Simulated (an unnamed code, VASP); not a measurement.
## In2Te3 (alpha-In2Te3 ferroelectric layer monolayer) in two plane-wave programs

Aim: how closely do two programs agree when they are given the same cell, functional and k mesh? Of the first pair: The structure shown is the start of the unnamed-code relaxation below; VASP solves that cell, so the two are compared at the walk's first step.

Method: plane waves, with VASP 6.6.1 beside it; PBEsol with D3(BJ), in the unnamed code.

## Step 1: The structure

The cell holds 5 atoms: 3 Te and 2 In. Its edges and angles: a = 4.400 Å, b = 4.400 Å, c = 45.752 Å, α = 90.0°, β = 90.0°, γ = 120.0°. Vacuum lies along c.

## Step 2: unnamed code: relaxation, PBEsol with D3(BJ)

The unnamed code runs on its default PAW (the set named soft_2) files.

The two programs are compared at the cell with which this relaxation starts, whose forces are those of its first step.

input.yaml

```yaml
crystal:
  lattice:
    - [4.4, 0.0, 0.0]
    - [-2.2, 3.8105117767, 0.0]
    - [0.0, 0.0, 45.7523847111]
  atoms:
    - { symbol: Te, position: [0.0, 0.0, 0.4196502569] }
    - { symbol: In, position: [0.3333333333, 0.6666666667, 0.4511199784] }
    - { symbol: Te, position: [0.3333333333, 0.6666666667, 0.5123189742] }
    - { symbol: In, position: [0.6666666667, 0.3333333333, 0.5530287628] }
    - { symbol: Te, position: [0.0, 0.0, 0.5803497431] }
  periodic: [true, true, false]
kpoints:
  mp_grid: { grid: [12, 12, 1] }
hamiltonian:
  xc: pbesol
  dispersion: d3bj
scf:
  occupations: { method: fermi_dirac, width: 0.05 }
  convergence: { dr2_threshold: 1.0e-09 }
relax:
  f_tol: 0.004
  max_steps: 90
  cell: {}
output:
  write_potential: true
  write_density: true
  volumetric_format: npy
```

Started as:

```console
dft run input.yaml --threads 4 --pin off --max-ram 12288MiB --backend cpu --events-out ev --progress --plain --runs-dir out
```

Numbers of over 12 decimals in the logs are rounded to 6 here.

Log:

```text
Warning: relax.cell: scf.convergence.dr2_threshold = 1e-9 eV is looser than the 1.66054889835e-10 eV advised for a relaxation that steers and ends on the stress (1e-10 eV for each atom of the cell: 5, times the square of relax.cell.stress_2d_tol = 0.05 N/m over 17.4 Å (the atoms' height at the walk's start and 5 Å past either face), 2.881e-2 GPa, over a crystal's default 0.05). What an SCF threshold leaves in a stress goes as its square root, and in the free energy as the threshold itself, and one threshold admits the most on a small cell: [figures from the program's tests cut] Set scf.convergence.dr2_threshold to 1.66054889835e-10 eV or tighter. [rest of the remark cut]
Engine: dft, aarch64-unknown-linux-gnu
Pseudopotentials: kind: paw
Pseudopotential: Te, paw, valence charge 16, recommended cutoff 420 eV (normal), Te.paw
Pseudopotential: In, paw, valence charge 13, recommended cutoff 420 eV (normal), In.paw
Functional definition: PBEsol
  exchange = pbesol_x
  correlation = pbesol_c
Crystal: 5 atoms, lattice volume = 767.096 Å³
Basis set: ecut = 420 eV, 15135 PW (Γ), exchange–correlation on 60×60×640 points (8 copies of the dense FFT grid, shifted against one another)
Bands: 45, of which v1, the nominal top of the filled ones, is band 37 counted from 1 (36 counted from 0)
Symmetry: 6 space group operations
Space group: P3m1 (ITA 156), of the structure as read, at distance tolerance 9.2e-5 Å
k-points: 19 of 144 (time reversal used)
Non-local potential: Te, projectors of the file, l = 0: 2, l = 1: 2, l = 2: 2, l = 3: 2
Non-local potential: In, projectors of the file, l = 0: 2, l = 1: 2, l = 2: 2, l = 3: 2
PAW form: soft (Blöchl's): semilocal exchange-correlation on the pseudo side does not see the compensation charge
PAW frozen core: Te, regenerated for the run's functional, and the local potential with it (the file was generated under x = pbe(κ = 0.804, μ = 0.219515), c = pbe(β = 0.066725))
PAW frozen core: In, regenerated for the run's functional, and the local potential with it (the file was generated under x = pbe(κ = 0.804, μ = 0.219515), c = pbe(β = 0.066725))
PAW one-centre angular grid: Te, 590 points (default); XC on 64 Gauss nodes
PAW one-centre angular grid: In, 590 points (default); XC on 64 Gauss nodes
Initial density: superposition of atomic densities (neutral atoms: chi_scale 0, normalization atom), corrected by the library's trained network
Initial wavefunctions: pseudopotential atomic-orbital guess
Functional: x = pbesol(κ = 0.804, μ = 0.123457), c = pbesol(β = 0.046)
SCF iter   1: F=—  HF=-31757.523300 eV  |F-HF|=—  |Δ(HF+E_count)|=         —  Δρ=1.45e-3  dr2=8.55e-2  ethr=1.77e-3  ⟨swp⟩=13.3  Hψ=5021  notcnv=0  defer=26
preconditioner: auto → Resta (q_TF=auto, 1.848 Å⁻¹)  ε∞=1.5  [insulator: Δε(μ)=0.708 eV  Ē_g=12.649 eV  σ=0.050 eV  W_gap=1.00  n_scr=104 (ndim 8)  ℏωp=8.9 eV  f_vac=0.752  D(μ)=0.00/eV (n_scr^D=0)  ε∞_Penn≈1.5  vacuum switching on, ρ_ref=1.2e-2 e/Å³]
SCF iter   2: F=—  HF=-31757.557550 eV  |F-HF|=—  |Δ(HF+E_count)|=   3.43e-2  Δρ=1.77e-3  dr2=6.92e-1  ethr=1.16e-4  ⟨swp⟩=5.1  Hψ=1848  notcnv=0  defer=37
SCF iter   3: F=—  HF=-31757.514810 eV  |F-HF|=—  |Δ(HF+E_count)|=   4.27e-2  Δρ=7.17e-4  dr2=9.33e-2  ethr=1.16e-4  ⟨swp⟩=5.0  Hψ=1662  notcnv=0  defer=40
SCF iter   4: F=—  HF=-31757.508054 eV  |F-HF|=—  |Δ(HF+E_count)|=   6.76e-3  Δρ=3.46e-4  dr2=2.98e-3  ethr=1.16e-4  ⟨swp⟩=2.9  Hψ=1055  notcnv=0  defer=39
SCF iter   5: F=—  HF=-31757.508089 eV  |F-HF|=—  |Δ(HF+E_count)|=   3.46e-5  Δρ=1.45e-4  dr2=1.72e-4  ethr=4.02e-6  ⟨swp⟩=2.9  Hψ=1374  notcnv=0  defer=39
SCF iter   6: F=—  HF=-31757.508127 eV  |F-HF|=—  |Δ(HF+E_count)|=   3.82e-5  Δρ=5.87e-5  dr2=3.15e-5  ethr=2.33e-7  ⟨swp⟩=3.6  Hψ=1818  notcnv=0  defer=39
SCF iter   7: F=—  HF=-31757.508147 eV  |F-HF|=—  |Δ(HF+E_count)|=   2.03e-5  Δρ=2.25e-5  dr2=7.21e-6  ethr=4.25e-8  ⟨swp⟩=2.9  Hψ=1600  notcnv=0  defer=39
SCF iter   8: F=—  HF=-31757.508141 eV  |F-HF|=—  |Δ(HF+E_count)|=   6.86e-6  Δρ=5.47e-6  dr2=6.95e-7  ethr=9.74e-9  ⟨swp⟩=2.7  Hψ=1522  notcnv=0  defer=39
SCF iter   9: F=—  HF=-31757.508244 eV  |F-HF|=—  |Δ(HF+E_count)|=   1.04e-4  Δρ=2.10e-6  dr2=4.55e-8  ethr=9.39e-10  ⟨swp⟩=3.4  Hψ=1689  notcnv=0  defer=39
SCF iter  10: F=—  HF=-31757.508244 eV  |F-HF|=—  |Δ(HF+E_count)|=   5.25e-8  Δρ=6.83e-7  dr2=5.36e-9  ethr=6.15e-11  ⟨swp⟩=2.6  Hψ=1590  notcnv=0  defer=39
[...]
SCF iter   1: F=—  HF=-31757.774164 eV  |F-HF|=—  |Δ(HF+E_count)|=         —  Δρ=4.19e-5  dr2=2.24e-6  ethr=1.72e-6  ⟨swp⟩=4.8  Hψ=8074  notcnv=0
eigensolver tolerance schedule: the retry pair's looser diagonalisation over-reported the residual by 569.04 of it (diagonalisation noise at 0.46 of the residual, at the tolerance the schedule requests for it); recorded, not acted on — ethr = c·dr2/N_el stays at c = 1.0e-1
preconditioner: auto → Resta (q_TF=auto, 1.869 Å⁻¹)  ε∞=1.5  [insulator: Δε(μ)=0.696 eV  Ē_g=12.869 eV  σ=0.050 eV  W_gap=1.00  n_scr=92 (ndim 8)  ℏωp=9.2 eV  f_vac=0.753  D(μ)=0.00/eV (n_scr^D=0)  ε∞_Penn≈1.5  vacuum switching on, ρ_ref=1.2e-2 e/Å³]
SCF iter   2: F=—  HF=-31757.774012 eV  |F-HF|=—  |Δ(HF+E_count)|=   1.52e-4  Δρ=1.94e-5  dr2=5.91e-7  ethr=3.02e-9  ⟨swp⟩=4.3  Hψ=2384  notcnv=0
SCF iter   3: F=—  HF=-31757.774012 eV  |F-HF|=—  |Δ(HF+E_count)|=   5.37e-7  Δρ=6.37e-6  dr2=1.95e-6  ethr=7.99e-10  ⟨swp⟩=3.1  Hψ=1607  notcnv=0
SCF iter   4: F=—  HF=-31757.774012 eV  |F-HF|=—  |Δ(HF+E_count)|=   1.63e-7  Δρ=5.22e-6  dr2=4.05e-6  ethr=7.99e-10  ⟨swp⟩=2.2  Hψ=1152  notcnv=0
SCF iter   5: F=—  HF=-31757.774012 eV  |F-HF|=—  |Δ(HF+E_count)|=   2.62e-7  Δρ=1.46e-6  dr2=9.42e-8  ethr=7.99e-10  ⟨swp⟩=2.3  Hψ=976  notcnv=0
SCF iter   6: F=—  HF=-31757.774012 eV  |F-HF|=—  |Δ(HF+E_count)|=   8.53e-9  Δρ=5.79e-7  dr2=2.67e-9  ethr=1.27e-10  ⟨swp⟩=2.1  Hψ=1280  notcnv=0
SCF iter   7: F=-31757.774012 eV  HF=-31757.774012 eV  |F-HF|=3.13e-10  |Δ(HF+E_count)|=  8.00e-10  Δρ=2.83e-7  dr2=9.36e-10  ethr=1.35e-12  ⟨swp⟩=15.4  Hψ=6470  notcnv=0
SCF 7 converged in 7 iterations: F = -31757.774012 eV  dr2 = 9.36e-10
relax step   7: F+E_penalty+E_count = -31757.77401217 eV  Δ(F+E_penalty+E_count) = +2.081e-3 eV  max|allowed force component| = 2.683e-3 eV/Å  Δτ_max = 0.0000 Å  P = -0.007 N/m  Ω = 715.966 Å³  fix = [c, alpha, beta]  reactions: c -0.000 N/m  stress off target by 7.32e-3 N/m on what of the cell is left free  SCF on the basis re-selected at this cell (its energy is not comparable with the rows above)  (7 SCF iters)
basis re-selected at this cell: Δ(F+E_penalty+E_count) = +2.081e-3 eV, ΔP = -0.006 N/m vs the last step (what re-selecting the basis moved, of the pressure what is left beyond the Pulay correction that the steps carried, after the strain that the cell walked since its last selection, with what the two solves' SCF thresholds leave and, on support functions, any second-order correction that the steps lacked; it is no m [...]
WARN: The output density's exchange-correlation potential varies sharply where the density is thin. Do not read a vacuum level from v_tot or v_xc, or from such a field of the output density. On a cell that repeats whose density bears no net charge and no dipole along the vacuum's axis use v_es (v_loc + v_h of the components); under efield.dipole_correction with no amplitude use v_es + v_field, which holds any externa [...]
SCF converged after 7 iterations
Free energy (F): -31757.774012 eV
Harris-Foulkes:  -31757.774012 eV  (|F-HF|=3.13e-10)
Internal energy: -31757.773924 eV  (E = F + TS)
E sigma→0 (E₀):  -31757.773968 eV
Entropy (-TS):   -0.000088 eV (-0.018 meV/atom)
Fermi energy:    -4.586423 eV
--- Per-component energies (eV) ---
  E_band       = -1861.834881
  E_kinetic    = 1030.563044
  E_local      = -266862.053859  (includes V_loc(G=0)·N_el)
  E_nonlocal   = -185.110198
  E_hartree    = 133208.162332
  E_xc         = -796.353736
  E_vxc        = -511.405259  (∫ρ·V_xc dr)
  E_paw        = -21924.641131  (= ΣΔE_a)
  E_vpaw       = -1750.157278  (= ΣTr[D̂ρ^β])
  E_aug_tail   = -0.000487  (compensation charges beyond the density's cutoff)
  E_ewald      = 123771.449928
  E_disp       = -1.386068  (pairwise vdW)
  E_core_change = 1.596251  (= ΣΔE_core)
  E_smearing   = -0.000088  (= −TS)
  E_closure    = -0.000000  (closes the sum)
  Σ components = -31757.774012   (vs F -31757.774012, Δ=0.00e0)
--- Forces (eV/Å), atoms counted from 1 ---
  atom   1  Te     0.00000000    -0.00000000     0.00068477
  atom   2  In     0.00000000     0.00000000    -0.00268213
  atom   3  Te    -0.00000000    -0.00000000     0.00264064
  atom   4  In    -0.00000000     0.00000000    -0.00253063
  atom   5  Te     0.00000000     0.00000000     0.00189282
  max |Σ_I F_I| component: 5.47e-6 eV/Å
--- 2D stress c σ (N/m, compression-positive) ---
       -0.007319      -0.000000      -0.000000
       -0.000000      -0.007319       0.000000
       -0.000000       0.000000      -0.000000
  P = ½ c Tr σ = -0.0073 N/m
--- Band table (eV; the first three rows and the last of 19) ---
  k-point 0: bands = [... 33 lower, -5.3573, -5.3573, -5.0690, -5.0690, -4.1900, -3.3143, -2.0322, -1.3645, ... 4 higher]
  k-point 1: bands = [... 33 lower, -5.8639, -5.5805, -5.3493, -4.9815, -3.8265, -2.9635, -1.7785, -1.6027, ... 4 higher]
  k-point 2: bands = [... 33 lower, -6.2440, -5.9573, -5.8619, -4.9550, -3.4978, -2.8000, -2.0813, -1.2512, ... 4 higher]
  k-point 18: bands = [... 33 lower, -7.5981, -7.2243, -6.7891, -5.5628, -3.5808, -3.3183, -1.8573, -1.0460, ... 4 higher]
  the weakly bound empty levels are not read free of the cell's end (no_gap_told)
--- Relaxed structure (6 steps of the walk, 6 accepted, 1 SCFs on fresh bases) ---
  F+E_penalty+E_count = -31757.77401217 eV   max|allowed force component| = 2.683e-3 eV/Å   (the final SCF, on the basis selected at the relaxed cell)
  cell:  # Å, volume = 715.9663 Å³
    - [4.250834, 0, 0]
    - [-2.125417, 3.681330, 0]
    - [0, 0, 45.7523847111]
  atoms:
    - { symbol: Te, position: [-1.3105489433762129e-17, -3.330669073907782e-17, 0.421856] }
    - { symbol: In, position: [0.333333, 0.666667, 0.452033] }
    - { symbol: Te, position: [0.333333, 0.666667, 0.511070] }
    - { symbol: In, position: [0.666667, 0.333333, 0.549587] }
    - { symbol: Te, position: [-1.3592931248152061e-17, -3.330669073907782e-17, 0.581922] }
```

Elapsed: 2.3 min, on 4 threads of Arm Neoverse V1, shared host; peak memory 1.4 GiB.

The column dr2 measures how far the density is from self-consistency, as an energy; F and HF (Harris–Foulkes) agree once it is small.

## Step 3: VASP: single point, PBEsol with D3(BJ), start cell, pair 1

The same cell, functional, mesh and smearing now go to VASP, with its own data sets.

Lines of VASP's logs that name or quote its potential files are left out.

INCAR

```
SYSTEM = In2Te3
PREC = Accurate
ENCUT = 400
EDIFF = 1E-06
NELM = 120
ISMEAR = -1
SIGMA = 0.05
LREAL = .FALSE.
ALGO = Normal
GGA = PS
IVDW = 12
NBANDS = 28
LORBIT = 11
LWAVE = .FALSE.
LCHARG = .FALSE.
ISIF = 2
LDIPOL = .TRUE.
IDIPOL = 3
DIPOL = 0.5 0.5 0.503
LVHAR = .TRUE.
LASPH = .TRUE.
GGA_COMPAT = .FALSE.
EFERMI = MIDGAP
NELMDL = -8
KPAR = 2
```

POSCAR

```
In2Te3
1.0
    4.4000000000      0.0000000000      0.0000000000
   -2.2000000000      3.8105120000      0.0000000000
    0.0000000000      0.0000000000     45.7523850000
Te In
3 2
Direct
    0.0000000000      0.0000000000      0.4196502543
    0.3333332896      0.6666665792      0.5123189753
    0.0000000000      0.0000000000      0.5803497457
    0.3333332896      0.6666665792      0.4511199799
    0.6666667104      0.3333334208      0.5530287656
```

KPOINTS

```
Automatic mesh
0
Gamma
12 12 1
0 0 0
```

The projector-augmented-wave data sets are Te and In_d (PBE family, release 64).

Started as:

```console
mpirun -np 2 vasp_std
```

Log:

```text
[banner, memory and clock lines left out]
running    2 mpi-ranks, on    1 nodes
 distrk:  each k-point on    1 cores,    2 groups
 distr:  one band on    1 cores,    1 groups

 POSCAR found type information on POSCAR TeIn
 POSCAR found :  2 types and       5 ions
|                                                                             |
|               ----> ADVICE to this user running VASP <----                  |
|                                                                             |
|     You enforced a specific xc type in the INCAR file but a different       |
|     [... a line on the potential file left out ...]
|     I HOPE YOU KNOW WHAT YOU ARE DOING!                                     |
|                                                                             |

 LDA part: xc-table for (Slater+PW92), standard interpolation
 POSCAR, INCAR and KPOINTS ok, starting setup
 FFT: planning ... GRIDC
 FFT: planning ... GRID_SOFT
 FFT: planning ... GRID
 WAVECAR not read
 entering main loop
       N       E                     dE             d eps       ncg     rms          rms(c)
DAV:   1     0.287686343748E+03    0.28769E+03   -0.13986E+04  1384   0.915E+02
DAV:   2     0.110115865404E+02   -0.27667E+03   -0.27334E+03  1384   0.256E+02
DAV:   3    -0.166777534749E+02   -0.27689E+02   -0.27494E+02  1296   0.100E+02
DAV:   4    -0.178181768849E+02   -0.11404E+01   -0.11395E+01  1448   0.240E+01
DAV:   5    -0.178424642412E+02   -0.24287E-01   -0.24286E-01  1616   0.338E+00
DAV:   6    -0.178430822045E+02   -0.61796E-03   -0.61795E-03  1608   0.449E-01
DAV:   7    -0.178431071263E+02   -0.24922E-04   -0.24922E-04  1640   0.904E-02
DAV:   8    -0.178431081900E+02   -0.10637E-05   -0.10634E-05  1392   0.172E-02    0.824E+00
DAV:   9    -0.174588970666E+02    0.38421E+00   -0.81374E-01  1472   0.121E+01    0.521E+00
DAV:  10    -0.174256297037E+02    0.33267E-01   -0.63446E-01  1384   0.578E+00    0.122E+00
DAV:  11    -0.174141204038E+02    0.11509E-01   -0.10835E-01  1476   0.307E+00    0.758E-01
DAV:  12    -0.174115191951E+02    0.26012E-02   -0.17111E-02  1408   0.110E+00    0.606E-01
DAV:  13    -0.174116919827E+02   -0.17279E-03   -0.33556E-03  1248   0.317E-01    0.123E-01
DAV:  14    -0.174115398984E+02    0.15208E-03   -0.15667E-03  1376   0.446E-01    0.972E-02
[...]
DAV:  21    -0.174117369558E+02   -0.19885E-04   -0.68606E-07   880   0.377E-03    0.684E-03
DAV:  22    -0.174117530553E+02   -0.16099E-04   -0.52543E-07   880   0.297E-03    0.123E-03
DAV:  23    -0.174117632110E+02   -0.10156E-04   -0.36867E-07   864   0.211E-03    0.296E-03
DAV:  24    -0.174117709000E+02   -0.76890E-05   -0.12797E-07   804   0.187E-03    0.557E-04
DAV:  25    -0.174117749186E+02   -0.40187E-05   -0.10297E-07   828   0.108E-03    0.120E-03
DAV:  26    -0.174117764531E+02   -0.15345E-05   -0.96901E-09   724   0.718E-04    0.572E-04
DAV:  27    -0.174117777353E+02   -0.12822E-05   -0.17999E-08   740   0.485E-04    0.231E-04
DAV:  28    -0.174117782130E+02   -0.47764E-06   -0.16809E-10   684   0.388E-04
   1 F= -.18692935E+02 E0= -.18692877E+02  d E =-.115987E-03
```

(Continued in part 2 of 2.)

[Lines on the potential files, build, host, timing and source positions are cut from VASP's logs without a mark.]

[Logs are printed without paths, hosts, clocks, repeated set-up lines and the standing remarks that a program may print on its own settings, such as how far it seeks lower states.]

[Hosts, paths, dates, database ids (printed as entryN), source tags and the programs' standing remarks are cut or masked in the printed files.]

[VASP runs that did not converge can be left out without a line of their own.]
